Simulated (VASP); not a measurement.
# Band edges against the vacuum: GaAs(110), part 2 of 3

Aim: ionisation energy and electron affinity of GaAs(110), from a slab and a bulk run lined up through core potentials.

VASP 6.6.1; PBE; plane waves and PAW (Ga, As).

So far. Step 2 (Relax the host again, on a new basis): The start already met the threshold, so nothing moved.

## 3. Surface relaxation

System of this step: GaAs(110). The cell holds 18 atoms: 9 Ga and 9 As. Its edges and angles: a = 4.073 Å, b = 5.761 Å, c = 32.294 Å, α = 90.0°, β = 90.0°, γ = 90.0°. It derives from GaAs. 9 layers, cut at this functional's lattice. Vacuum lies along c.

All atoms relax at the fixed cell.

Input file INCAR:

```
SYSTEM = GaAs
PREC = Normal
ENCUT = 320
EDIFF = 1E-05
NELM = 120
ISMEAR = 0
SIGMA = 0.03
LREAL = Auto
ALGO = Fast
GGA = PE
NBANDS = 54
LORBIT = 11
LWAVE = .FALSE.
LCHARG = .FALSE.
KPAR = 2
NCORE = 2
IBRION = 2
NSW = 60
ISIF = 2
EDIFFG = -0.03
POTIM = 0.4
MAXMIX = 40
IDIPOL = 3
LDIPOL = .TRUE.
DIPOL = 0.5 0.5 0.5
```

Input file POSCAR:

```
GaAs
1.0
    4.0734531811      0.0000000000      0.0000000000
    0.0000000000      5.7607327344      0.0000000000
    0.0000000000      0.0000000000     32.2938127244
Ga As
9 9
Direct
    0.0000000000      0.0000000000      0.2477254700
    0.5000000000      0.5000000000      0.3107941000
    0.0000000000      0.0000000000      0.3738627400
    0.5000000000      0.5000000000      0.4369313700
    0.0000000000      0.0000000000      0.5000000000
    0.5000000000      0.5000000000      0.5630686300
    0.0000000000      0.0000000000      0.6261372600
    0.5000000000      0.5000000000      0.6892059000
    0.0000000000      0.0000000000      0.7522745300
    0.0000000000      0.7500000000      0.3107941000
    0.5000000000      0.2500000000      0.2477254700
    0.0000000000      0.7500000000      0.4369313700
    0.5000000000      0.2500000000      0.3738627400
    0.0000000000      0.7500000000      0.5630686300
    0.5000000000      0.2500000000      0.5000000000
    0.0000000000      0.7500000000      0.6892059000
    0.5000000000      0.2500000000      0.6261372600
    0.5000000000      0.2500000000      0.7522745300
```

Input file KPOINTS:

```
Automatic mesh
0
Gamma
6 4 1
0 0 0
```

Potentials, in the order of the species: Ga and As (PBE family, release 64).

Started as:

```
$ mpirun -np 4 vasp_std
```

Log:

```text
[banner, memory and clock lines left out]
running    4 mpi-ranks, on    1 nodes
 distrk:  each k-point on    2 cores,    2 groups
 distr:  one band on    2 cores,    1 groups

 POSCAR found type information on POSCAR GaAs
 POSCAR found :  2 types and      18 ions
 LDA part: xc-table for (Slater+PW92), standard interpolation
 POSCAR, INCAR and KPOINTS ok, starting setup
 FFT: planning ... GRIDC
 FFT: planning ... GRID_SOFT
 FFT: planning ... GRID
 WAVECAR not read
 entering main loop
       N       E                     dE             d eps       ncg     rms          rms(c)
DAV:   1     0.301920646214E+03    0.30192E+03   -0.18476E+04  1296   0.686E+02
DAV:   2    -0.365788681400E+02   -0.33850E+03   -0.32652E+03  1728   0.148E+02
DAV:   3    -0.722582416719E+02   -0.35679E+02   -0.35227E+02  1592   0.502E+01
DAV:   4    -0.735823506305E+02   -0.13241E+01   -0.13203E+01  1688   0.109E+01
DAV:   5    -0.736242733742E+02   -0.41923E-01   -0.41905E-01  1648   0.186E+00    0.108E+01
RMM:   6    -0.717852646935E+02    0.18390E+01   -0.21063E+00  1296   0.313E+00    0.615E+00
RMM:   7    -0.715291428897E+02    0.25612E+00   -0.26509E+00  1297   0.346E+00    0.155E+00
RMM:   8    -0.714857968575E+02    0.43346E-01   -0.40932E-01  1297   0.169E+00    0.484E-01
RMM:   9    -0.714686859209E+02    0.17111E-01   -0.28299E-02  1317   0.544E-01    0.200E-01
RMM:  10    -0.714692721568E+02   -0.58624E-03   -0.15242E-02  1344   0.290E-01    0.108E-01
RMM:  11    -0.714700323989E+02   -0.76024E-03   -0.26674E-03  1319   0.144E-01    0.494E-02
RMM:  12    -0.714705297472E+02   -0.49735E-03   -0.99342E-04  1305   0.882E-02    0.469E-02
RMM:  13    -0.714706667771E+02   -0.13703E-03   -0.70814E-04  1310   0.579E-02    0.157E-02
RMM:  14    -0.714709157240E+02   -0.24895E-03   -0.21811E-04  1289   0.314E-02    0.121E-02
RMM:  15    -0.714710269762E+02   -0.11125E-03   -0.42418E-05  1011   0.164E-02    0.658E-03
RMM:  16    -0.714710732485E+02   -0.46272E-04   -0.30314E-05   951   0.116E-02    0.297E-03
RMM:  17    -0.714710978519E+02   -0.24603E-04   -0.10135E-05   890   0.613E-03    0.160E-03
RMM:  18    -0.714711217377E+02   -0.23886E-04   -0.36441E-06   666   0.359E-03    0.964E-04
RMM:  19    -0.714711585581E+02   -0.36820E-04   -0.24469E-06   601   0.319E-03    0.933E-04
RMM:  20    -0.714711706313E+02   -0.12073E-04   -0.44880E-07   466   0.227E-03    0.429E-04
RMM:  21    -0.714711783043E+02   -0.76730E-05   -0.41511E-07   469   0.225E-03
   1 F= -.71471178E+02 E0= -.71471155E+02  d E =-.714712E+02
 curvature:   0.00 expect dE= 0.000E+00 dE for cont linesearch  0.000E+00
 trial: gam= 0.00000 g(F)=  0.405E+00 g(S)=  0.000E+00 ort = 0.000E+00 (trialstep = 0.100E+01)
 search vector abs. value=  0.405E+00
 bond charge predicted
       N       E                     dE             d eps       ncg     rms          rms(c)
DAV:   1    -0.718073265404E+02   -0.33616E+00   -0.38815E+00  1410   0.545E+00    0.596E-01
RMM:   2    -0.718237141427E+02   -0.16388E-01   -0.20863E-01  1297   0.124E+00    0.194E-01
RMM:   3    -0.718274520654E+02   -0.37379E-02   -0.33705E-02  1303   0.528E-01    0.178E-01
RMM:   4    -0.718278591940E+02   -0.40713E-03   -0.59557E-03  1346   0.228E-01    0.760E-02
RMM:   5    -0.718284009567E+02   -0.54176E-03   -0.21355E-03  1312   0.127E-01    0.354E-02
RMM:   6    -0.718283834214E+02    0.17535E-04   -0.40892E-04  1358   0.570E-02    0.154E-02
RMM:   7    -0.718283903543E+02   -0.69329E-05   -0.11742E-04  1235   0.284E-02    0.649E-03
RMM:   8    -0.718283943625E+02   -0.40082E-05   -0.28564E-05   953   0.144E-02
   2 F= -.71828394E+02 E0= -.71828394E+02  d E =-.357216E+00
[... from here on, the cycles between the ionic steps are left out ...]
   3 F= -.72282073E+02 E0= -.72282073E+02  d E =-.810895E+00
   4 F= -.72299657E+02 E0= -.72299657E+02  d E =-.828478E+00
   5 F= -.72589427E+02 E0= -.72589427E+02  d E =-.289771E+00
   6 F= -.72756475E+02 E0= -.72756475E+02  d E =-.456818E+00
   7 F= -.72821405E+02 E0= -.72821405E+02  d E =-.649304E-01
   8 F= -.72821462E+02 E0= -.72821462E+02  d E =-.649876E-01
   9 F= -.72840387E+02 E0= -.72840387E+02  d E =-.189250E-01
  10 F= -.72847909E+02 E0= -.72847909E+02  d E =-.264472E-01
  11 F= -.72856813E+02 E0= -.72856813E+02  d E =-.890406E-02
  12 F= -.72857429E+02 E0= -.72857429E+02  d E =-.951940E-02
  13 F= -.72860745E+02 E0= -.72860745E+02  d E =-.331631E-02
  14 F= -.72860757E+02 E0= -.72860757E+02  d E =-.332800E-02
  15 F= -.72862847E+02 E0= -.72862847E+02  d E =-.209047E-02
  16 F= -.72863487E+02 E0= -.72863487E+02  d E =-.272985E-02
  17 F= -.72865463E+02 E0= -.72865463E+02  d E =-.197628E-02
  18 F= -.72866575E+02 E0= -.72866575E+02  d E =-.308847E-02
  19 F= -.72867371E+02 E0= -.72867371E+02  d E =-.795958E-03
  20 F= -.72867344E+02 E0= -.72867344E+02  d E =-.768665E-03
 curvature:  -5.31 expect dE=-0.182E-02 dE for cont linesearch -0.189E-05
 trial: gam= 0.18015 g(F)=  0.343E-03 g(S)=  0.000E+00 ort = 0.295E-04 (trialstep = 0.260E+01)
 search vector abs. value=  0.432E-03
 bond charge predicted
       N       E                     dE             d eps       ncg     rms          rms(c)
DAV:   1    -0.728678679761E+02   -0.52195E-03   -0.26110E-02  1350   0.487E-01    0.497E-02
RMM:   2    -0.728678525308E+02    0.15445E-04   -0.17298E-03  1296   0.118E-01    0.298E-02
RMM:   3    -0.728679922299E+02   -0.13970E-03   -0.21445E-04  1297   0.478E-02    0.159E-02
RMM:   4    -0.728680209200E+02   -0.28690E-04   -0.71948E-05  1150   0.237E-02    0.721E-03
RMM:   5    -0.728680231958E+02   -0.22757E-05   -0.10510E-05   878   0.977E-03
  21 F= -.72868023E+02 E0= -.72868023E+02  d E =-.679434E-03
 trial-energy change:   -0.000679  1 .order   -0.000662   -0.000903   -0.000421
 step:   4.8596(harm=  4.8596)  dis= 0.00661  next Energy=   -72.868189 (dE=-0.845E-03)
 reached required accuracy - stopping structural energy minimisation
```

Elapsed: 2.9 min, on 4 MPI ranks of Intel Xeon 6975P-C (Granite Rapids), shared host; peak memory 0.98 GiB; 10 min of CPU time.

Parts of OUTCAR (step 3):

```text
  LATTYP: Found a simple orthorhombic cell.
 ALAT       =     4.0734531811
 B/A-ratio  =     1.4142135624
 C/A-ratio  =     7.9278713388

 Subroutine GETGRP returns: Found  4 space group operations
 (whereof  4 operations were pure point group operations)

The static configuration has the point symmetry C_2v.

 Found     12 irreducible k-points:

   k-points           NKPTS =     12   k-points in BZ     NKDIM =     12   number of bands    NBANDS=     54

   dimension x,y,z NGX =    18 NGY =   28 NGZ =  144
   dimension x,y,z NGXF=    36 NGYF=   56 NGZF=  288

   ENCUT  =  320.0 eV  23.52 Ry    4.85 a.u.   5.94  8.40 47.10*2*pi/ulx,y,z

   NELECT =      72.0000    total number of electrons

 dipolmoment           0.000000      0.000000      0.000000 electrons x Angstroem

 E-fermi :  -0.6375

 k-point     1 :       0.0000    0.0000    0.0000
  band No.  band energies     occupation
    ...
     32      -1.1360      2.00000
     33      -1.1330      2.00000
     34      -1.0389      2.00000
     35      -0.9158      2.00000
     36      -0.8133      2.00000
     37      -0.1551      0.00000
     38       0.6218      0.00000
     39       0.7749      0.00000
     40       0.8609      0.00000
     41       0.8916      0.00000
    ...

 k-point     2 :       0.1667    0.0000    0.0000
  band No.  band energies     occupation
    ...
     32      -1.9753      2.00000
     33      -1.7186      2.00000
     34      -1.6543      2.00000
     35      -1.4065      2.00000
     36      -1.1872      2.00000
     37       0.8642      0.00000
     38       1.1698      0.00000
     39       1.2161      0.00000
     40       1.7082      0.00000
     41       1.7262      0.00000
    ...

  Total       -2.0151676     -0.9848668     -0.4145555      0.0000000      0.0000000      0.0000000
  in kB       -4.2605138     -2.0822282     -0.8764628      0.0000000      0.0000000      0.0000000
  external PRESSURE =      -2.4064016 kB  Pullay stress =       0.0000000 kB

  energy-cutoff  :      320.00
  volume of cell :      757.81
      direct lattice vectors                 reciprocal lattice vectors
     4.073453181  0.000000000  0.000000000     0.245491959  0.000000000  0.000000000
     0.000000000  5.760732734  0.000000000     0.000000000  0.173589029  0.000000000
     0.000000000  0.000000000 32.293812724     0.000000000  0.000000000  0.030965684

 POSITION                                       TOTAL-FORCE (eV/Angst)
 -----------------------------------------------------------------------------------
      0.00000      0.34842      8.45337         0.000000     -0.010285     -0.009034
      2.03673      2.78727      9.92471         0.000000      0.011100      0.025952
      0.00000      5.70200     12.09397         0.000000      0.003712     -0.007263
      2.03673      2.81769     14.09046        -0.000000     -0.002541     -0.003992
      0.00000      5.71401     16.14691         0.000000     -0.005201      0.000000
      2.03673      2.81769     18.20335        -0.000000     -0.002541      0.003992
      4.07345      5.70200     20.19985         0.000000      0.003712      0.007263
      2.03673      2.78727     22.36911         0.000000      0.011100     -0.025952
      0.00000      0.34842     23.84044         0.000000     -0.010285      0.009034
      0.00000      4.23577     10.05148         0.000000      0.008296     -0.009009
      2.03673      1.54574      7.74066         0.000000      0.002396      0.018845
      0.00000      4.25991     14.11974        -0.000000     -0.001973     -0.009566
      2.03673      1.39313     12.03331         0.000000      0.000607      0.010512
      0.00000      4.25991     18.17407         0.000000     -0.001973      0.009566
      2.03673      1.39290     16.14691         0.000000     -0.017423      0.000000
      0.00000      4.23577     22.24233         0.000000      0.008296      0.009009
      2.03673      1.39313     20.26050         0.000000      0.000607     -0.010512
      2.03673      1.54574     24.55315         0.000000      0.002396     -0.018845
 -----------------------------------------------------------------------------------
    total drift:                                0.000000      0.026178     -0.000003

  FREE ENERGIE OF THE ION-ELECTRON SYSTEM (eV)
  ---------------------------------------------------
  free  energy   TOTEN  =       -72.8680231958 eV

  energy  without entropy=      -72.8680231958  energy(sigma->0) =      -72.86802320

 vacuum level on the upper side and lower side of the slab         3.809         3.809

 total charge
# of ion       s       p       d       tot
------------------------------------------
    1        1.153   0.965   0.095   2.213
    2        1.082   1.096   0.121   2.299
    3        1.085   1.113   0.121   2.319
    4        1.085   1.113   0.121   2.319
    5        1.085   1.121   0.123   2.328
    6        1.085   1.113   0.121   2.319
    7        1.085   1.113   0.121   2.319
    8        1.082   1.096   0.121   2.299
    9        1.153   0.965   0.095   2.213
   10        1.219   1.556   0.025   2.801
   11        1.265   1.462   0.022   2.749
   12        1.216   1.561   0.025   2.803
   13        1.218   1.550   0.025   2.793
   14        1.216   1.561   0.025   2.803
   15        1.217   1.559   0.025   2.800
   16        1.219   1.556   0.025   2.801
   17        1.218   1.550   0.025   2.793
   18        1.265   1.462   0.022   2.749
--------------------------------------------------
tot         20.950  23.512   1.258  45.720

[... 1 part as in an earlier step ...]

[... 7 further parts left out ...]
```

The gap is read on the k-mesh alone, so it is an upper bound where the band edges lie off the mesh. The run keeps the 4 symmetry operations of its start, so it cannot find a distortion of lower symmetry.

The steps of the relaxation:

| step | energy less that of the first step (eV) | largest force (eV/Å) |
| --- | --- | --- |
| 1 | 0.0000 | 1.6157 |
| 2 | -0.3572 | 1.3714 |
| 3 | -0.8109 | 0.8586 |
| 4 | -0.8285 | 0.9777 |
| 5 | -1.1182 | 0.7211 |
| 6 | -1.2853 | 0.6181 |
| 7 | -1.3502 | 0.2435 |
| 8 | -1.3503 | 0.2332 |
| 9 | -1.3692 | 0.1599 |
| 10 | -1.3767 | 0.1496 |
| 11 | -1.3856 | 0.0865 |
| 12 | -1.3863 | 0.1042 |
| 13 | -1.3896 | 0.0759 |
| 14 | -1.3896 | 0.0788 |
| 15 | -1.3917 | 0.0725 |
| 16 | -1.3923 | 0.0907 |
| 17 | -1.3943 | 0.0434 |
| 18 | -1.3954 | 0.0601 |
| 19 | -1.3962 | 0.0363 |
| 20 | -1.3962 | 0.0360 |
| 21 | -1.3968 | 0.0282 |

The atoms that moved most (Å):

| atom | dx | dy | dz | length |
| --- | --- | --- | --- | --- |
| Ga1 | 0.000 | 0.348 | 0.453 | 0.572 |
| Ga9 | 0.000 | 0.348 | -0.453 | 0.572 |
| As18 | 0.000 | 0.106 | 0.259 | 0.280 |
| As11 | 0.000 | 0.106 | -0.259 | 0.280 |
| Ga2 | 0.000 | -0.093 | -0.112 | 0.146 |
| Ga8 | 0.000 | -0.093 | 0.112 | 0.146 |
| As16 | 0.000 | -0.085 | -0.015 | 0.086 |
| As10 | 0.000 | -0.085 | 0.015 | 0.086 |

The relaxed structure:

```
Ga As
1.0
     4.07345    0.00000    0.00000
     0.00000    5.76073    0.00000
     0.00000    0.00000   32.29381
Ga As
9 9
Direct
  0.00000 0.06048 0.26176
  0.50000 0.48384 0.30733
  0.00000 0.98980 0.37450
  0.50000 0.48912 0.43632
  0.00000 0.99189 0.50000
  0.50000 0.48912 0.56368
  0.00000 0.98980 0.62550
  0.50000 0.48384 0.69267
  0.00000 0.06048 0.73824
  0.00000 0.73528 0.31125
  0.50000 0.26832 0.23969
  0.00000 0.73947 0.43723
  0.50000 0.24183 0.37262
  0.00000 0.73947 0.56277
  0.50000 0.24179 0.50000
  0.00000 0.73528 0.68875
  0.50000 0.24183 0.62738
  0.50000 0.26832 0.76031
```

Numbers from this step:

| Quantity | Value |
| --- | --- |
| electronic cycles | 152 |
| electrons | 72 |
| free energy (TOTEN) | -72.8680 eV |
| Fermi energy | -0.6375 eV |
| metallic | no |
| dipole moment | 0, 0, 0 e·Å |
| gap on the k-mesh | 0.6582 eV |
| least direct gap on the k-mesh | 0.6582 eV |

The run ended after 21 ionic steps, 1.397 eV below its first step, once the forces on the free atoms met EDIFFG = -0.03.

(Part 2 of 3 ends here.)

[Lines on the potential files, build, host, timing and source positions are cut from VASP's logs without a mark.]

[Logs are printed without paths, hosts, clocks, repeated set-up lines and the standing remarks that a program may print on its own settings, such as how far it seeks lower states.]

[Hosts, paths, dates, database ids (printed as entryN), source tags and the programs' standing remarks are cut or masked in the printed files.]

[Runs that stopped without an error message from VASP are left out.]

[In band tables of VASP the shares of atoms and orbitals are scaled to a sum of 1 inside the atoms' spheres.]
